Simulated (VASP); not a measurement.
**A VASP study of SrSnP (PBEsol + D3(BJ)): structure first, properties next**

What structure does SrSnP take at this level, and what are its properties? The steps: full relaxation (PBEsol + D3(BJ)), second relaxation, density, ELF and potential (PBEsol + D3(BJ)), bands along the symmetry lines (PBEsol + D3(BJ)), total and projected DOS (PBEsol + D3(BJ)), vibrations at Γ (PBEsol + D3(BJ)) and core-level energies (PBEsol + D3(BJ)). The start is a computed cell from the Materials Project.

Method: PBEsol with D3(BJ); plane waves and PAW (Sr_sv, Sn_d, P), in VASP 6.6.1.

## 1. The structure

Before any relaxation, the start is as follows. The structure is tetragonal, space group P4/nmm (No. 129). The conventional cell has a = 4.381 Å, b = 4.381 Å, c = 8.982 Å, α = 90.00°, β = 90.00°, γ = 90.00°. Nearest to Sr lie 5 P at 3.07 to 3.10 Å. Nearest to Sn lie 1 P at 2.46 Å. Nearest to P lie 1 Sn at 2.46 Å and 5 Sr at 3.07 to 3.10 Å. Farther neighbours are not listed.

As a file:

```cif
data_structure
_symmetry_space_group_name_H-M 'P 1'
_symmetry_Int_Tables_number 1
_cell_length_a 4.3812
_cell_length_b 4.3812
_cell_length_c 8.9822
_cell_angle_alpha 90.000
_cell_angle_beta 90.000
_cell_angle_gamma 90.000
_cell_volume 172.41
loop_
_atom_site_label
_atom_site_type_symbol
_atom_site_fract_x
_atom_site_fract_y
_atom_site_fract_z
_atom_site_occupancy
Sr1 Sr 0.00000 0.50000 0.66746 1
Sr2 Sr 0.50000 0.00000 0.33254 1
Sn3 Sn 0.50000 0.00000 0.94737 1
Sn4 Sn 0.00000 0.50000 0.05263 1
P5 P 0.00000 0.50000 0.32606 1
P6 P 0.50000 0.00000 0.67394 1
```

## 2. Full relaxation (PBEsol + D3(BJ))

Properties are meant for the cell that this level of theory prefers, so cell and atoms are relaxed first (ISIF = 3) until forces and stress are small; EDIFFG sets the threshold. PBEsol restores the gradient expansion of exchange and is tuned for the cells of solids. A dispersion term adds the long-range attraction that semilocal functionals lack. D3 with Becke-Johnson damping keeps a finite attraction at short range.

INCAR reads:

```
SYSTEM = SrSnP
PREC = Accurate
ENCUT = 400
EDIFF = 1E-06
NELM = 100
ISMEAR = 0
SIGMA = 0.05
LREAL = .FALSE.
ALGO = Normal
GGA = PS
IVDW = 12
NBANDS = 35
LORBIT = 11
LWAVE = .FALSE.
LCHARG = .FALSE.
KPAR = 4
IBRION = 2
NSW = 60
ISIF = 3
EDIFFG = -0.01
```

POSCAR reads:

```
SrSnP
1.0
    4.3811879600      0.0000000000      0.0000000000
    0.0000000000      4.3811879600      0.0000000000
    0.0000000000      0.0000000000      8.9822438000
Sr Sn P
2 2 2
Direct
    0.0000000000      0.5000000000      0.6674646100
    0.5000000000      0.0000000000      0.3325353900
    0.5000000000      0.0000000000      0.9473692400
    0.0000000000      0.5000000000      0.0526307600
    0.0000000000      0.5000000000      0.3260566400
    0.5000000000      0.0000000000      0.6739433600
```

KPOINTS reads:

```
Automatic mesh
0
Gamma
5 5 2
0 0 0
```

The projector-augmented-wave data sets are Sr_sv, Sn_d and P (PBE family, release 64).

Launch:

```bash
> mpirun -np 4 vasp_std
```

The program printed:

```text
[banner, memory and clock lines left out]
running    4 mpi-ranks, on    1 nodes
 distrk:  each k-point on    1 cores,    4 groups
 distr:  one band on    1 cores,    1 groups

 POSCAR found type information on POSCAR SrSnP
 POSCAR found :  3 types and       6 ions
|                                                                             |
|               ----> ADVICE to this user running VASP <----                  |
|                                                                             |
|     You enforced a specific xc type in the INCAR file but a different       |
|     [... a line on the potential file left out ...]
|     I HOPE YOU KNOW WHAT YOU ARE DOING!                                     |
|                                                                             |

 LDA part: xc-table for (Slater+PW92), standard interpolation
 POSCAR, INCAR and KPOINTS ok, starting setup
 FFT: planning ... GRIDC
 FFT: planning ... GRID_SOFT
 FFT: planning ... GRID
 WAVECAR not read
 entering main loop
       N       E                     dE             d eps       ncg     rms          rms(c)
DAV:   1     0.521047442579E+03    0.52105E+03   -0.23937E+04   843   0.160E+03
DAV:   2     0.464628649410E+02   -0.47458E+03   -0.46486E+03   851   0.440E+02
DAV:   3    -0.258007381791E+02   -0.72264E+02   -0.71202E+02  1200   0.164E+02
DAV:   4    -0.295251912075E+02   -0.37245E+01   -0.37095E+01  1128   0.365E+01
DAV:   5    -0.297228665694E+02   -0.19768E+00   -0.19755E+00  1512   0.674E+00    0.255E+01
DAV:   6    -0.282057575786E+02    0.15171E+01   -0.46481E+00  1100   0.999E+00    0.158E+01
DAV:   7    -0.282563356976E+02   -0.50578E-01   -0.17777E+00   968   0.509E+00    0.306E+00
DAV:   8    -0.282138910913E+02    0.42445E-01   -0.45359E-01  1134   0.288E+00    0.967E-01
DAV:   9    -0.282141255686E+02   -0.23448E-03   -0.66246E-02  1040   0.983E-01    0.276E-01
DAV:  10    -0.282141756821E+02   -0.50113E-04   -0.51834E-03  1209   0.346E-01    0.141E-01
DAV:  11    -0.282142917482E+02   -0.11607E-03   -0.76142E-04  1016   0.137E-01    0.525E-02
DAV:  12    -0.282142926713E+02   -0.92307E-06   -0.93977E-05  1322   0.526E-02    0.341E-02
DAV:  13    -0.282142965346E+02   -0.38633E-05   -0.25862E-05   896   0.222E-02    0.678E-03
DAV:  14    -0.282142957219E+02    0.81267E-06   -0.47662E-06   805   0.112E-02
   1 F= -.30179276E+02 E0= -.30177733E+02  d E =-.301793E+02
 curvature:   0.00 expect dE= 0.000E+00 dE for cont linesearch  0.000E+00
 trial: gam= 0.00000 g(F)=  0.132E-02 g(S)=  0.301E+00 ort = 0.000E+00 (trialstep = 0.100E+01)
 search vector abs. value=  0.303E+00
 bond charge predicted
       N       E                     dE             d eps       ncg     rms          rms(c)
DAV:   1    -0.314670239260E+02   -0.32527E+01   -0.74416E+01   986   0.777E+01    0.128E+01
DAV:   2    -0.288338458998E+02    0.26332E+01   -0.65847E+00  1175   0.265E+01    0.487E+00
DAV:   3    -0.281821651566E+02    0.65168E+00   -0.14762E+00  1247   0.107E+01    0.191E+00
DAV:   4    -0.281536603478E+02    0.28505E-01   -0.23374E-01  1391   0.234E+00    0.197E+00
DAV:   5    -0.281599527253E+02   -0.62924E-02   -0.24918E-02  1375   0.654E-01    0.658E-01
DAV:   6    -0.281606370575E+02   -0.68433E-03   -0.11368E-02  1424   0.434E-01    0.198E-01
DAV:   7    -0.281606575721E+02   -0.20515E-04   -0.52171E-04  1134   0.115E-01    0.669E-02
DAV:   8    -0.281606448912E+02    0.12681E-04   -0.68873E-05  1168   0.644E-02    0.356E-02
DAV:   9    -0.281606444674E+02    0.42379E-06   -0.12041E-05  1021   0.150E-02    0.120E-02
DAV:  10    -0.281606454160E+02   -0.94861E-06   -0.10253E-06   600   0.642E-03
   2 F= -.30308687E+02 E0= -.30307384E+02  d E =-.129411E+00
[... from here on, the cycles between the ionic steps are left out ...]
   3 F= -.30313305E+02 E0= -.30311964E+02  d E =-.134029E+00
   4 F= -.30319589E+02 E0= -.30318260E+02  d E =-.628374E-02
   5 F= -.30322650E+02 E0= -.30321334E+02  d E =-.934494E-02
   6 F= -.30323920E+02 E0= -.30322488E+02  d E =-.127012E-02
   7 F= -.30324229E+02 E0= -.30322651E+02  d E =-.157886E-02
   8 F= -.30324231E+02 E0= -.30322667E+02  d E =-.158141E-02
   9 F= -.30324388E+02 E0= -.30322794E+02  d E =-.156609E-03
  10 F= -.30324402E+02 E0= -.30322796E+02  d E =-.170566E-03
  11 F= -.30324505E+02 E0= -.30322882E+02  d E =-.103658E-03
  12 F= -.30324535E+02 E0= -.30322900E+02  d E =-.133530E-03
  13 F= -.30324521E+02 E0= -.30322862E+02  d E =-.118954E-03
  14 F= -.30324541E+02 E0= -.30322897E+02  d E =-.139129E-03
  15 F= -.30324590E+02 E0= -.30322926E+02  d E =-.494254E-04
  16 F= -.30324595E+02 E0= -.30322922E+02  d E =-.546365E-04
 curvature:  -1.31 expect dE=-0.296E-04 dE for cont linesearch -0.191E-09
 trial: gam= 0.27830 g(F)=  0.210E-04 g(S)=  0.167E-05 ort = 0.158E-06 (trialstep = 0.970E+00)
 search vector abs. value=  0.360E-04
 bond charge predicted
       N       E                     dE             d eps       ncg     rms          rms(c)
DAV:   1    -0.281960067631E+02   -0.31927E-04   -0.36237E-03   840   0.261E-01    0.197E-02
DAV:   2    -0.281960133440E+02   -0.65809E-05   -0.10895E-04   949   0.609E-02    0.102E-02
DAV:   3    -0.281960137071E+02   -0.36315E-06   -0.89217E-06  1006   0.117E-02
  17 F= -.30324614E+02 E0= -.30322931E+02  d E =-.188240E-04
 trial-energy change:   -0.000019  1 .order   -0.000019   -0.000022   -0.000016
 step:   3.5418(harm=  3.5418)  dis= 0.00314  next Energy=   -30.324636 (dE=-0.401E-04)
 reached required accuracy - stopping structural energy minimisation
```

It took 83 s on 4 MPI ranks of Intel Xeon 6975P-C (Granite Rapids), shared host; peak memory 1 GiB; 5.5 min of CPU time.

Lines that name or quote the potential files are left out of all logs, and their timing lines are given in words.

Parts of OUTCAR (step 2):

```text
ion  position               nearest neighbor table
   1  0.000  0.500  0.667-   5 3.07   6 3.10   6 3.10   6 3.10   6 3.10   4 3.46   3 3.99   3 3.99
                             3 3.99   3 3.99   2 4.32   2 4.32   2 4.32   2 4.32
   2  0.500  0.000  0.333-   6 3.07   5 3.10   5 3.10   5 3.10   5 3.10   3 3.46   4 3.99   4 3.99
                             4 3.99   4 3.99   1 4.32   1 4.32   1 4.32   1 4.32
   3  0.500  0.000  0.947-   6 2.46   4 3.24   4 3.24   4 3.24   4 3.24   2 3.46   1 3.99   1 3.99
                             1 3.99   1 3.99
   4  0.000  0.500  0.053-   5 2.46   3 3.24   3 3.24   3 3.24   3 3.24   1 3.46   2 3.99   2 3.99
                             2 3.99   2 3.99
   5  0.000  0.500  0.326-   4 2.46   1 3.07   2 3.10   2 3.10   2 3.10   2 3.10
   6  0.500  0.000  0.674-   3 2.46   2 3.07   1 3.10   1 3.10   1 3.10   1 3.10

  LATTYP: Found a simple tetragonal cell.
 ALAT       =     4.3811879600
 C/A-ratio  =     2.0501845349

 Subroutine GETGRP returns: Found 16 space group operations
 (whereof  8 operations were pure point group operations)

The static configuration has the point symmetry D_2d.
 The point group associated with its full space group is D_4h.

 Found     12 irreducible k-points:

   k-points           NKPTS =     12   k-points in BZ     NKDIM =     12   number of bands    NBANDS=     35

   dimension x,y,z NGX =    30 NGY =   30 NGZ =   60
   dimension x,y,z NGXF=    60 NGYF=   60 NGZF=  120

   ENCUT  =  400.0 eV  29.40 Ry    5.42 a.u.   7.14  7.14 14.65*2*pi/ulx,y,z

   NELECT =      58.0000    total number of electrons

 k-points in reciprocal lattice and weights: Automatic mesh
   0.00000000  0.00000000  0.00000000       0.020
   0.20000000  0.00000000  0.00000000       0.080
   0.40000000  0.00000000  0.00000000       0.080
   0.20000000  0.20000000  0.00000000       0.080
   0.40000000  0.20000000  0.00000000       0.160
   0.40000000  0.40000000  0.00000000       0.080
   0.00000000  0.00000000  0.50000000       0.020
   0.20000000  0.00000000  0.50000000       0.080
   0.40000000  0.00000000  0.50000000       0.080
   0.20000000  0.20000000  0.50000000       0.080
   0.40000000  0.20000000  0.50000000       0.160
   0.40000000  0.40000000  0.50000000       0.080

 Edisp (eV)   -2.12862

 average (electrostatic) potential at core
       1 -35.3026       2 -35.3026       3-101.7855       4-101.7855       5 -82.4755
       6 -82.4755

 E-fermi :   4.9975

 k-point     1 :       0.0000    0.0000    0.0000
  band No.  band energies     occupation
    ...
     24       3.3476      2.00000
     25       3.3476      2.00000
     26       3.5638      2.00000
     27       4.5615      2.00000
     28       4.5615      2.00000
     29       5.0472      0.15972
     30       5.0472      0.15972
     31       5.9618      0.00000
     32       7.0196      0.00000
     33       7.8087      0.00000
    ...

 k-point     2 :       0.2000    0.0000    0.0000
  band No.  band energies     occupation
    ...
     25       3.4089      2.00000
     26       3.7129      2.00000
     27       3.7183      2.00000
     28       4.0971      2.00000
     29       4.9955      1.04446
     30       5.3392      0.00000
     31       6.9874      0.00000
     32       7.6783      0.00000
     33       7.7926      0.00000
     34       8.5351      0.00000
    ...

 k-point     3 :       0.4000    0.0000    0.0000
  band No.  band energies     occupation
    ...
     24       1.3811      2.00000
     25       3.0004      2.00000
     26       3.0831      2.00000
     27       3.3434      2.00000
     28       3.4992      2.00000
     29       5.7185      0.00000
     30       6.1555      0.00000
     31       7.0369      0.00000
     32       7.3640      0.00000
     33       7.5450      0.00000
    ...

 Edisp (eV)   -2.12860

  Total      -0.01152    -0.01152     0.01447     0.00000     0.00000     0.00000
  in kB      -0.11567    -0.11567     0.14520     0.00000     0.00000     0.00000
  external pressure =       -0.03 kB  Pullay stress =        0.00 kB

  energy-cutoff  :      400.00
  volume of cell :      159.61
      direct lattice vectors                 reciprocal lattice vectors
     4.260485216  0.000000000 -0.000000000     0.234715050 -0.000000000 -0.000000000
    -0.000000000  4.260485216 -0.000000000    -0.000000000  0.234715050 -0.000000000
     0.000000000  0.000000000  8.793314843     0.000000000  0.000000000  0.113722756

 POSITION                                       TOTAL-FORCE (eV/Angst)
 -----------------------------------------------------------------------------------
      0.00000      2.13024      5.86868         0.000000      0.000000      0.009867
      2.13024      0.00000      2.92463        -0.000000     -0.000000     -0.009867
      2.13024      0.00000      8.33758         0.000000      0.000000      0.005007
      0.00000      2.13024      0.45573        -0.000000     -0.000000     -0.005007
      0.00000      2.13024      2.89718         0.000000      0.000000      0.000312
      2.13024      4.26049      5.89614        -0.000000     -0.000000     -0.000312
 -----------------------------------------------------------------------------------
    total drift:                                0.000000      0.000000      0.000000

  FREE ENERGIE OF THE ION-ELECTRON SYSTEM (eV)
  ---------------------------------------------------
  free  energy   TOTEN  =       -30.3246142889 eV

  energy  without entropy=      -30.3212478883  energy(sigma->0) =      -30.32293109

 reached required accuracy - stopping structural energy minimisation

 total charge
# of ion       s       p       d       tot
------------------------------------------
    1        2.015   5.754   0.250   8.019
    2        2.015   5.754   0.250   8.019
    3        1.203   1.100   9.990  12.293
    4        1.203   1.100   9.990  12.293
    5        1.039   1.499   0.000   2.538
    6        1.039   1.499   0.000   2.538
--------------------------------------------------
tot          8.516  16.704  20.479  45.699

[... 3 further parts left out ...]
```

The k-mesh is coarse for a metal. The PAW data sets were made with PBE, which is usual practice but a small mismatch for other functionals. The run keeps the 16 symmetry operations of its start, so it cannot find a distortion of lower symmetry.

Step by step:

| step | energy less that of the first step (eV) | largest force (eV/Å) | pressure (GPa) | volume (Å³) |
| --- | --- | --- | --- | --- |
| 1 | 0.0000 | 0.0969 | -3.26 | 172.41 |
| 2 | -0.1294 | 0.4322 | 0.85 | 158.22 |
| 3 | -0.1340 | 0.3782 | 0.13 | 160.28 |
| 4 | -0.1403 | 0.1437 | 0.00 | 159.39 |
| 5 | -0.1434 | 0.0800 | 0.03 | 159.72 |
| 6 | -0.1446 | 0.0452 | -0.02 | 159.79 |
| 7 | -0.1450 | 0.0324 | -0.06 | 159.86 |
| 8 | -0.1450 | 0.0299 | -0.06 | 159.85 |
| 9 | -0.1451 | 0.0207 | 0.01 | 159.61 |
| 10 | -0.1451 | 0.0215 | 0.06 | 159.51 |
| 11 | -0.1452 | 0.0135 | 0.03 | 159.53 |
| 12 | -0.1453 | 0.0153 | 0.02 | 159.54 |
| 13 | -0.1452 | 0.0229 | 0.00 | 159.56 |
| 14 | -0.1453 | 0.0171 | 0.01 | 159.55 |
| 15 | -0.1453 | 0.0135 | 0.01 | 159.59 |
| 16 | -0.1453 | 0.0134 | 0.00 | 159.61 |
| 17 | -0.1453 | 0.0099 | 0.00 | 159.61 |

| conventional cell, symmetrised | before | after | change |
| --- | --- | --- | --- |
| a (Å) | 4.381 | 4.260 | -2.8 % |
| b (Å) | 4.381 | 4.260 | -2.8 % |
| c (Å) | 8.982 | 8.793 | -2.1 % |
| volume (Å³/atom) | 28.74 | 26.60 | -7.4 % |

The atoms that moved most (Å, as changes of fractional coordinates times the final cell):

| atom | dx | dy | dz | length |
| --- | --- | --- | --- | --- |
| P6 | 0.000 | 0.000 | -0.030 | 0.030 |
| P5 | 0.000 | 0.000 | 0.030 | 0.030 |
| Sn4 | 0.000 | 0.000 | -0.007 | 0.007 |
| Sn3 | 0.000 | 0.000 | 0.007 | 0.007 |

The relaxed structure:

```cif
data_structure
_symmetry_space_group_name_H-M 'P 1'
_symmetry_Int_Tables_number 1
_cell_length_a 4.2605
_cell_length_b 4.2605
_cell_length_c 8.7933
_cell_angle_alpha 90.000
_cell_angle_beta 90.000
_cell_angle_gamma 90.000
_cell_volume 159.61
loop_
_atom_site_label
_atom_site_type_symbol
_atom_site_fract_x
_atom_site_fract_y
_atom_site_fract_z
_atom_site_occupancy
Sr1 Sr 0.00000 0.50000 0.66740 1
Sr2 Sr 0.50000 0.00000 0.33260 1
Sn3 Sn 0.50000 0.00000 0.94817 1
Sn4 Sn 0.00000 0.50000 0.05183 1
P5 P 0.00000 0.50000 0.32948 1
P6 P 0.50000 0.00000 0.67052 1
```

This step gave:

- electrons: 58
- bands: 35
- irreducible k-points: 12
- symmetry operations: 16
- free energy (TOTEN): -30.32 eV
- energy at zero smearing: -30.32 eV
- Fermi energy: 4.997 eV
- pressure: -0.002871 GPa
- metallic: yes
- SCF cycles over all ionic steps: 109

It ends with a largest force of 0.010 eV/Å and a pressure of 0.00 GPa.

(Continued in part 2 of 6.)

[Lines on the potential files, build, host, timing and source positions are cut from VASP's logs without a mark.]

[Logs are printed without paths, hosts, clocks, repeated set-up lines and the standing remarks that a program may print on its own settings, such as how far it seeks lower states.]

[Hosts, paths, dates, database ids (printed as entryN), source tags and the programs' standing remarks are cut or masked in the printed files.]

[A measured line is paired with the nearest computed mode of its activity, which favours agreement.]

[In band tables of VASP the shares of atoms and orbitals are scaled to a sum of 1 inside the atoms' spheres.]
